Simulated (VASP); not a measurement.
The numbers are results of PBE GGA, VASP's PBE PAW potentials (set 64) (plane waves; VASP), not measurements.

The input files of a VASP run:

INCAR:
```
SYSTEM = MgO
PREC = Accurate
ENCUT = 620
EDIFF = 1E-6
NELM = 100
ALGO = Normal
LREAL = .FALSE.
LASPH = .TRUE.
ISMEAR = 0
SIGMA = 0.05
GGA = PE
LWAVE = .FALSE.
LCHARG = .FALSE.
IBRION = 2
ISIF = 3
NSW = 40
EDIFFG = -0.02
PSTRESS = 100
```

### KPOINTS
```
Automatic mesh
0
Gamma
11 11 11
0 0 0
```

POSCAR:
```
MgO
1
    0.0000000000     2.0814553290     2.0814553290
    2.0814553290    -0.0000000000     2.0814553290
    2.0814553290     2.0814553290     0.0000000000
Mg O
1 1
Direct
  0.0000000000   0.0000000000   0.0000000000
  0.5000000000   0.5000000000   0.5000000000
```

POTCAR, in this order: Mg O (PBE.64 set). Program: vasp_std.

### Question
Estimate the energy per atom (σ→0, without the PV term), band gap (on the k-mesh).

### Answer

| Item | Value |
|---|---|
| energy per atom (σ→0) | -5.940 eV/atom |
| band gap (on the k-mesh) | 5.08 eV |

File OSZICAR:
```
...
DAV:   5    -0.134473069697E+02   -0.10848E-05   -0.10848E-05  1152   0.228E-02    0.725E+00
DAV:   6    -0.118991087983E+02    0.15482E+01   -0.97784E+00   896   0.225E+01    0.222E+00
DAV:   7    -0.118859314455E+02    0.13177E-01   -0.36126E-02   944   0.249E+00    0.131E+00
DAV:   8    -0.118807552688E+02    0.51762E-02   -0.22645E-02   896   0.233E+00    0.145E-01
DAV:   9    -0.118806965764E+02    0.58692E-04   -0.38651E-04  1360   0.175E-01    0.672E-02
DAV:  10    -0.118807965413E+02   -0.99965E-04   -0.11275E-04   936   0.117E-01    0.522E-03
DAV:  11    -0.118807966226E+02   -0.81266E-07   -0.50345E-07  1160   0.818E-03
   1 F= -.10755102E+02 E0= -.10755102E+02  d E =-.107551E+02
```

The compound is MgO in the rock salt structure. It was relaxed first under an external pressure of 10 GPa. With PSTRESS set, F and E0 in the last line of OSZICAR are enthalpies, which include the PV term; the energy per atom in the table leaves it out.
